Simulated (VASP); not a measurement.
Method: PBE GGA, VASP's PBE PAW potentials (set 64) (plane waves; VASP).

VASP input:

File KPOINTS:
```
Regular mesh
0
Gamma
  9 9 5
0 0 0
```

File POSCAR:
```
TiSe2
1
    1.7757400000    -3.0376280000     0.0000000000
    1.7757400000     3.0376280000     0.0000000000
    0.0000000000     0.0000000000     6.0778760000
Ti Se
1 2
Direct
  0.0000000000   0.0000000000   0.0000000000
  0.3333330000   0.6666670000   0.2550000000
  0.6838270000   0.3504930000   0.7450000000
```

### INCAR
```
SYSTEM = TiSe2
PREC = Accurate
ENCUT = 400
EDIFF = 1E-6
NELM = 100
ALGO = Normal
LREAL = .FALSE.
LASPH = .TRUE.
ISMEAR = 1
SIGMA = 0.1
GGA = PE
LMAXMIX = 4
LWAVE = .FALSE.
LCHARG = .FALSE.
ISIF = 2
```

POTCAR, in this order: Ti_sv Se (PBE.64 set). Program: vasp_std.

Output of the run:

### OSZICAR
```
       N       E                     dE             d eps       ncg     rms          rms(c)
DAV:   1     0.174209756781E+03    0.17421E+03   -0.10156E+04  6504   0.122E+03
DAV:   2    -0.555842405289E+01   -0.17977E+03   -0.17790E+03  7528   0.331E+02
DAV:   3    -0.208469752347E+02   -0.15289E+02   -0.14854E+02  9808   0.920E+01
DAV:   4    -0.212398592182E+02   -0.39288E+00   -0.39275E+00  8456   0.148E+01
DAV:   5    -0.212557017319E+02   -0.15843E-01   -0.15842E-01  9952   0.239E+00    0.125E+01
DAV:   6    -0.199241730496E+02    0.13315E+01   -0.48410E+01  8896   0.489E+01    0.118E+01
DAV:   7    -0.184972700097E+02    0.14269E+01   -0.31862E+01  9240   0.363E+01    0.502E+00
DAV:   8    -0.182307273203E+02    0.26654E+00   -0.44168E+00  8016   0.153E+01    0.220E+00
DAV:   9    -0.181728886769E+02    0.57839E-01   -0.48102E-01  8152   0.510E+00    0.475E-01
DAV:  10    -0.181741834833E+02   -0.12948E-02   -0.29229E-02  8088   0.132E+00    0.256E-01
DAV:  11    -0.181747751923E+02   -0.59171E-03   -0.25566E-02  9464   0.991E-01    0.241E-01
DAV:  12    -0.181736756843E+02    0.10995E-02   -0.60951E-03  9088   0.495E-01    0.484E-02
DAV:  13    -0.181736811038E+02   -0.54195E-05   -0.81298E-05  7136   0.675E-02    0.254E-02
DAV:  14    -0.181736705310E+02    0.10573E-04   -0.60000E-05 10080   0.406E-02    0.771E-03
DAV:  15    -0.181736701525E+02    0.37848E-06   -0.63600E-06  7328   0.157E-02
   1 F= -.18173670E+02 E0= -.18173479E+02  d E =-.573529E-03
```

**OUTCAR**
```
------------------------ aborting loop because EDIFF is reached ----------------------------------------
  FORCE on cell =-STRESS in cart. coord.  units (eV):
  Direction    XX          YY          ZZ          XY          YZ          ZX
  --------------------------------------------------------------------------------------
  Total        0.0397143      0.5447079      0.3779873      0.1334327     -0.0799244      0.4566096
  in kB        0.9704253     13.3100133      9.2361724      3.2604468     -1.9529638     11.1573190
  external PRESSURE =       7.8388703 kB  Pullay stress =       0.0000000 kB
  volume of cell :       65.57
      direct lattice vectors                 reciprocal lattice vectors
     1.775740000 -3.037628000  0.000000000     0.281572753 -0.164602117  0.000000000
     1.775740000  3.037628000  0.000000000     0.281572753  0.164602117  0.000000000
     0.000000000  0.000000000  6.077876000     0.000000000  0.000000000  0.164531162
  FREE ENERGIE OF THE ION-ELECTRON SYSTEM (eV)
  ---------------------------------------------------
  free  energy   TOTEN  =       -18.1736701525 eV

  energy  without entropy=      -18.1730966233  energy(sigma->0) =      -18.17347898
```
(Selected blocks of OUTCAR.)

OUTCAR:
```
 val. band max:        4.6935889163   @ k =   0.0000  -0.4444  -0.2000

 cond. band min:       4.7161595809   @ k =   0.4444  -0.4444   0.2000


 Fermi energy:         4.7086272578

 k-point     1 :       0.0000    0.0000    0.0000
  band No.  band energies     occupation
      1     -52.9005      2.00000
      2     -29.1329      2.00000
      3     -29.1251      2.00000
      4     -29.1156      2.00000
      5      -9.2013      2.00000
      6      -7.8438      2.00000
      7      -0.5975      2.00000
      8       2.4377      2.00000
      9       2.5157      2.00000
     10       4.7942     -0.00606
     11       5.0676     -0.00000
     12       5.1171     -0.00000
     13       5.2509     -0.00000
     14       5.3132     -0.00000
     15       5.3683     -0.00000
     16       7.9278      0.00000

 k-point     2 :       0.1111    0.0000    0.0000
  band No.  band energies     occupation
      1     -52.8999      2.00000
      2     -29.1347      2.00000
      3     -29.1315      2.00000
      4     -29.1177      2.00000
      5      -9.0712      2.00000
      6      -7.7955      2.00000
      7      -0.4227      2.00000
      8       2.1549      2.00000
      9       2.5082      2.00000
     10       3.9469      2.00000
     11       4.5020      2.01285
     12       4.7396      0.50281
     13       5.2031     -0.00000
     14       5.7364     -0.00000
     15       5.7893     -0.00000
     16       7.6224      0.00000

 k-point     3 :       0.0000    0.1111    0.0000
  band No.  band energies     occupation
      1     -52.8999      2.00000
      2     -29.1353      2.00000
      3     -29.1298      2.00000
      4     -29.1190      2.00000
      5      -9.0704      2.00000
      6      -7.7971      2.00000
      7      -0.4215      2.00000
      8       2.1380      2.00000
      9       2.5493      2.00000
     10       3.8891      2.00000
     11       4.5140      2.01893
     12       4.7473      0.39713
     13       5.2034     -0.00000
...
```

The compound is TiSe2 in the 1T layered structure. The cell was not relaxed at this level, atoms are displaced from their ideal sites.
